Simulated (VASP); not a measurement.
# Na2FeO2 (R-3m) in VASP: notebook, part 2 of 2

VASP 6.6.1.

### 4 Single point, PBE

This run uses another cell than the first one, of 18.33 Å³/atom.

Input file INCAR:

```
  PREC = Accurate
  ENCUT = 600
  EDIFF = 1E-6
  ISMEAR = 0
  SIGMA = 0.01
  LREAL = F
  LASPH = T
  NELM = 120
  ALGO = Normal
  ISIF = 2
  LWAVE = F
  LCHARG = F
  GGA = PE
  NBANDS = 25
  GGA_COMPAT = F
```

Input file KPOINTS:

```
regular mesh
0
Gamma
  12 12 12
```

Input file POSCAR:

```
Na2FeO2
1.0
    2.1638423235      1.2492949480      5.6492621851
   -2.1638423235      1.2492949480      5.6492621851
    0.0000000000     -2.4985898959      5.6492621851
Na Fe O
2 1 2
Direct
    0.7365605259      0.7365605259      0.7365605259
    0.2634394741      0.2634394741      0.2634394741
    0.5000000000      0.5000000000      0.5000000000
    0.5971469160      0.5971469160      0.5971469160
    0.4028530840      0.4028530840      0.4028530840
```

Potentials or basis: VASP PAW PBE potentials, release 64 (Na_pv, Fe, O).

Command:

```sh
$ cat potpaw_PBE.64/Na_pv/POTCAR potpaw_PBE.64/Fe/POTCAR potpaw_PBE.64/O/POTCAR > POTCAR
$ mpirun -np 1 vasp_std > vasp.out
```

OUTCAR:

```text
PREC = Accurate
   ENCUT = 600
   EDIFF = 1E-6
   ISMEAR = 0
   LREAL = F
   LASPH = T
   NELM = 120
   ISIF = 2
   GGA = PE

 ion  position               nearest neighbor table
   1  0.737  0.737  0.737-   4 2.36
   2  0.263  0.263  0.263-   5 2.36
   3  0.500  0.500  0.500-   4 1.65   5 1.65
   4  0.597  0.597  0.597-   3 1.65   1 2.36
   5  0.403  0.403  0.403-   3 1.65   2 2.36

  LATTYP: Found a trigonal (rhomboedric) cell.
 ALAT       =     6.1771445429
 COS(alpha) =     0.7545824082

  Lattice vectors:

 A1 = (   2.1638423235,   1.2492949480,   5.6492621851)
 A2 = (  -2.1638423235,   1.2492949480,   5.6492621851)
 A3 = (   0.0000000000,  -2.4985898959,   5.6492621851)

Analysis of symmetry for initial positions (statically):
=====================================================================
 Subroutine PRICEL returns:
 Original cell was already a primitive cell.

 Routine SETGRP: Setting up the symmetry group for a
 trigonal (rhombohedral) supercell.

 Subroutine GETGRP returns: Found 12 space group operations
 (whereof 12 operations were pure point group operations)
 out of a pool of 12 trial point group operations.

The static configuration has the point symmetry D_3d.

Analysis of symmetry for dynamics (positions and initial velocities):
=====================================================================
 Subroutine PRICEL returns:
 Original cell was already a primitive cell.

 Routine SETGRP: Setting up the symmetry group for a
 trigonal (rhombohedral) supercell.

 Subroutine GETGRP returns: Found 12 space group operations
 (whereof 12 operations were pure point group operations)
 out of a pool of 12 trial point group operations.

The dynamic configuration has the point symmetry D_3d.

 Subroutine INISYM returns: Found 12 space group operations
 (whereof 12 operations are pure point group operations),
 and found     1 'primitive' translations

----------------------------------------------------------------------------------------

                                     Primitive cell

  volume of cell :      91.6291

  direct lattice vectors                    reciprocal lattice vectors
     2.163842323  1.249294948  5.649262185     0.231070441  0.133408581  0.059004755
    -2.163842323  1.249294948  5.649262185    -0.231070441  0.133408581  0.059004755
     0.000000000 -2.498589896  5.649262185     0.000000000 -0.266817163  0.059004755

  length of vectors
     6.177144543  6.177144543  6.177144543     0.273263535  0.273263535  0.273263535

  position of ions in fractional coordinates (direct lattice)
     0.736560526  0.736560526  0.736560526
     0.263439474  0.263439474  0.263439474
     0.500000000  0.500000000  0.500000000
     0.597146916  0.597146916  0.597146916
     0.402853084  0.402853084  0.402853084

  ion indices of the primitive-cell ions
   primitive index   ion index
                 1           1
                 2           2
                 3           3
                 4           4
                 5           5

----------------------------------------------------------------------------------------

 KPOINTS: regular mesh

Automatic generation of k-mesh.
 Grid dimensions read from file:
 generate k-points for:   12   12   12

 Generating k-lattice:

  Cartesian coordinates                     Fractional coordinates (reciprocal lattice)
     0.019255870  0.011117382  0.004917063     0.083333333 -0.000000000 -0.000000000
    -0.019255870  0.011117382  0.004917063    -0.000000000  0.083333333 -0.000000000
     0.000000000 -0.022234764  0.004917063    -0.000000000 -0.000000000  0.083333333

  Length of vectors
     0.022771961  0.022771961  0.022771961

  Shift w.r.t. Gamma in fractional coordinates (k-lattice)
     0.000000000  0.000000000  0.000000000

 Subroutine IBZKPT returns following result:
 ===========================================

 Found    189 irreducible k-points:

 Following reciprocal coordinates:
            Coordinates               Weight
  0.000000  0.000000  0.000000      1.000000
  0.083333 -0.000000  0.000000      6.000000
  0.166667 -0.000000  0.000000      6.000000
  0.250000  0.000000  0.000000      6.000000
  0.333333  0.000000  0.000000      6.000000
  0.416667  0.000000  0.000000      6.000000
[... 16 lines left out ...]
  0.500000  0.166667  0.000000     12.000000
 -0.416667  0.166667 -0.000000     12.000000
 [... further k-points ...]
   k-points           NKPTS =    189   k-points in BZ     NKDIM =    189   number of bands    NBANDS=     25
   number of dos      NEDOS =    301   number of ions     NIONS =      5
   total plane-waves  NPLWV = 125000
   dimension x,y,z NGX =    50 NGY =   50 NGZ =   50
   dimension x,y,z NGXF=   100 NGYF=  100 NGZF=  100
   ions per type =               2   1   2
   NGX,Y,Z   is equivalent  to a cutoff of  13.46, 13.46, 13.46 a.u.
   NGXF,Y,Z  is equivalent  to a cutoff of  26.91, 26.91, 26.91 a.u.
 SYSTEM =  unknown system
   PREC   = accura    normal or accurate (medium, high low for compatibility)
   ISTART =      0    job   : 0-new  1-cont  2-samecut
   ICHARG =      2    charge: 1-file 2-atom 10-const
   ISPIN  =      1    spin polarized calculation?
   LNONCOLLINEAR =      F non collinear calculations
   LSORBIT =      F    spin-orbit coupling
   LASPH  =      T    aspherical Exc in radial PAW
   ENCUT  =  600.0 eV  44.10 Ry    6.64 a.u.  12.34 12.34 12.34*2*pi/ulx,y,z
   NELM   =    120;   NELMIN=  2; NELMDL= -5     # of ELM steps
   EDIFF  = 0.1E-05   stopping-criterion for ELM
   LREAL  =      F    real-space projection
   EDIFFG = 0.1E-04   stopping-criterion for IOM
   NSW    =      0    number of steps for IOM
   IBRION =     -1    ionic relax: 0-MD 1-quasi-New 2-CG
   NFREE  =      0    steps in history (QN), initial steepest desc. (CG)
   ISIF   =      2    stress and relaxation
   ISYM   =      2    0-nonsym 1-usesym 2-fastsym
   POTIM  = 0.5000    time-step for ionic-motion
   TEBEG  =    0.0;   TEEND  =   0.0 temperature during run
   PSTRESS=    0.0 pullay stress
   NELECT =      34.0000    total number of electrons
   NUPDOWN=      -1.0000    fix difference up-down
   EMIN   =  10.00;   EMAX   =-10.00  energy-range for DOS
   EFERMI =   0.00;   METHOD = LEGACY
   ISMEAR =     0;   SIGMA  =   0.01  broadening in eV -4-tet -1-fermi 0-gaus
   EFERMI_NEDOS =   21; number of points for ismear=-14 and -15
   IALGO  =     38    algorithm
   IMIX   =      4    mixing-type and parameters
     AMIX     =   0.40;   BMIX     =  1.00
     AMIX_MAG =   1.60;   BMIX_MAG =  1.00
  volume/ion in A,a.u.               =      18.33       123.67
  Fermi-wavevector in a.u.,A,eV,Ry     =   1.176404  2.223082 18.829472  1.383927
  Thomas-Fermi vector in A             =   2.312769
   LORBIT       =      0    0 simple, 1 ext, 2 COOP (PROOUT), +10 PAW based schemes
   GGA     = PE    functional components
   LHFCALC =     F    Hartree Fock is set to
   AEXX    =    0.0000 exact exchange contribution
   IVDW    =     0    specifies the selected vdW correction
   LEPSILON=     F    determine dielectric tensor
   LRPA    =     F    only Hartree local field effects (RPA)
 non-spin polarized calculation
 Gauss-broadening in eV      SIGMA  =   0.01
  energy-cutoff  :      600.00
  volume of cell :       91.63
 maximum number of plane-waves:      3086
 NGX is ok and might be reduce to    50
   NGX = 25   NGY = 25   NGZ = 25

 number of electron      33.9999999 magnetization

 Free energy of the ion-electron system (eV)
  ---------------------------------------------------
  ext. energy  EPLUGINS =         0.00000000
  ---------------------------------------------------
  free energy    TOTEN  =       -25.42999724 eV

  energy without entropy =      -25.42999724  energy(sigma->0) =      -25.42999724

 E-fermi :   0.9179     XC(G=0):  -8.0494

 val. band max:        0.8687527662   @ k =   0.5000   0.5000   0.0000
 cond. band min:       0.9702502756   @ k =   0.5000   0.5000   0.0000
 fundamental gap:      0.1014975093
 Fermi energy:         0.9179049624

 k-point     1 :       0.0000    0.0000    0.0000
  band No.  band energies     occupation
      1     -22.6039      2.00000
      2     -22.6006      2.00000
      3     -22.6006      2.00000
      4     -22.5858      2.00000
      5     -22.5858      2.00000
      6     -22.5683      2.00000
[... 17 lines left out ...]
     24       9.9599      0.00000
     25      10.3517      0.00000
[... 621 lines left out ...]
      3     -22.6064      2.00000
      4     -22.5882      2.00000
      5     -22.5746      2.00000
      6     -22.5709      2.00000
[... 17 lines left out ...]
     24       8.9406      0.00000
     25       9.5921      0.00000

 [... further k-points ...]
[... 5 lines left out ...]
  --------------------------------------------------------------------------------------
  -------------------------------------------------------------------------------------
  Total       -0.1119876     -0.1119876      0.9134735      0.0000000      0.0000000     -0.0000000
  in kB       -1.9581542     -1.9581542     15.9725028      0.0000000      0.0000000     -0.0000000
  external PRESSURE =       4.0187315 kB  Pullay stress =       0.0000000 kB

 VOLUME and BASIS-vectors are now :
 -----------------------------------------------------------------------------
  energy-cutoff  :      600.00
  volume of cell :       91.63
      direct lattice vectors                 reciprocal lattice vectors
     2.163842323  1.249294948  5.649262185     0.231070441  0.133408581  0.059004755
    -2.163842323  1.249294948  5.649262185    -0.231070441  0.133408581  0.059004755
     0.000000000 -2.498589896  5.649262185     0.000000000 -0.266817163  0.059004755

 POSITION                                       TOTAL-FORCE (eV/Angst)
 -----------------------------------------------------------------------------------
      0.00000      0.00000     12.48307        -0.000000     -0.000000     -0.000424
      0.00000      0.00000      4.46472        -0.000000      0.000000      0.000424
      0.00000      0.00000      8.47389         0.000000     -0.000000      0.000000
      0.00000      0.00000     10.12032        -0.000000      0.000000      0.297465
      0.00000      0.00000      6.82747        -0.000000     -0.000000     -0.297465
 -----------------------------------------------------------------------------------
    total drift:                               -0.000000      0.000000     -0.000000

  FREE ENERGIE OF THE ION-ELECTRON SYSTEM (eV)
  ---------------------------------------------------
  free  energy   TOTEN  =       -25.4299972389 eV

  energy  without entropy=      -25.4299972389  energy(sigma->0) =      -25.42999724
```

OSZICAR:

```text
N       E                     dE             d eps       ncg     rms          rms(c)
DAV:   1     0.378981406838E+03    0.37898E+03   -0.18035E+04  9458   0.166E+03
DAV:   2     0.267365058553E+02   -0.35224E+03   -0.33058E+03  9652   0.428E+02
DAV:   3    -0.305543759432E+02   -0.57291E+02   -0.55364E+02 12931   0.168E+02
DAV:   4    -0.326136523573E+02   -0.20593E+01   -0.20528E+01 10680   0.333E+01
DAV:   5    -0.326593549557E+02   -0.45703E-01   -0.45675E-01 11906   0.519E+00    0.283E+01
DAV:   6    -0.399747510551E+02   -0.73154E+01   -0.47673E+01 12568   0.974E+01    0.421E+01
DAV:   7    -0.256804349524E+02    0.14294E+02   -0.28920E+01 12242   0.809E+01    0.812E+00
DAV:   8    -0.254971735970E+02    0.18326E+00   -0.34720E+00 12448   0.134E+01    0.306E+00
DAV:   9    -0.254339170787E+02    0.63257E-01   -0.23905E-01 11794   0.351E+00    0.184E+00
DAV:  10    -0.254257403529E+02    0.81767E-02   -0.49877E-02 11293   0.273E+00    0.463E-01
DAV:  11    -0.254280116688E+02   -0.22713E-02   -0.34250E-03 10570   0.571E-01    0.173E-01
DAV:  12    -0.254297516953E+02   -0.17400E-02   -0.15574E-03 11169   0.452E-01    0.129E-01
DAV:  13    -0.254299212366E+02   -0.16954E-03   -0.32544E-04 11916   0.241E-01    0.274E-02
DAV:  14    -0.254299915622E+02   -0.70326E-04   -0.51465E-05 11054   0.835E-02    0.312E-02
DAV:  15    -0.254299960708E+02   -0.45086E-05   -0.21470E-05 10221   0.670E-02    0.686E-03
DAV:  16    -0.254299974757E+02   -0.14049E-05   -0.27163E-06  9652   0.190E-02    0.615E-03
DAV:  17    -0.254299972389E+02    0.23687E-06   -0.62303E-07  7429   0.126E-02
   1 F= -.25429997E+02 E0= -.25429997E+02  d E =-.255690E-14
```

stdout:

```text
POSCAR found type information on POSCAR NaFeO
 POSCAR found :  3 types and       5 ions
 scaLAPACK will be used
 LDA part: xc-table for (Slater+PW92), standard interpolation
 POSCAR, INCAR and KPOINTS ok, starting setup
 FFT: planning ... GRIDC
 FFT: planning ... GRID_SOFT
 FFT: planning ... GRID
 WAVECAR not read
 entering main loop
```

It took 19 min on 1 thread of Oxide Virtual Turin-like, shared host; peak memory 0.66 GiB.

What came out:

```yaml
Free_energy: -25.4300 eV
Pressure: 0.4 GPa
Largest_force: 0.297 eV/Å
Band_gap_on_the_k_mesh: 0.10 eV
```

Forces on the atoms (eV/Å):
```
Na   0.000  0.000  0.000
Na   0.000  0.000  0.000
Fe   0.000  0.000  0.000
O    0.000  0.000  0.297
O    0.000  0.000 -0.297
```

Caveat: the run has no spin polarisation.
